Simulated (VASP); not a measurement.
Given:

```
CELL_PARAMETERS angstrom
      5.32569     0.00000     0.00000
     -1.77523     5.02111     0.00000
      0.00000     0.00000    32.51553
ATOMIC_POSITIONS crystal
  Cs 0.75000 0.25000 0.29940
  Cs 0.25000 0.75000 0.43313
  Cs 0.75000 0.25000 0.56687
  Cs 0.25000 0.75000 0.70060
```

These are PBE GGA, VASP's PBE PAW potentials (set 64) (plane waves; VASP 6.6.1) values and carry that method's errors. Settings: PREC = Normal, 400 eV cut-off, 6×6×1 Γ-centred mesh, first-order Methfessel-Paxton smearing of 0.10 eV, potentials Cs_sv.

Unless said otherwise, spin-orbit coupling is left out, though it shifts the bands of the heavy elements here.

**Question.** Predict the energy per atom (σ→0), band gap (on the k-mesh) with the smallest direct gap where there is one.

**Answer.** 
| Quantity | Value |
|---|---|
| band gap (on the k-mesh) | none (metal, semimetal or under 0.01 eV) |
| energy per atom (σ→0) | -792 meV/atom |

The cell is a thin slab with vacuum, built from Cs (bcc): (110) face.
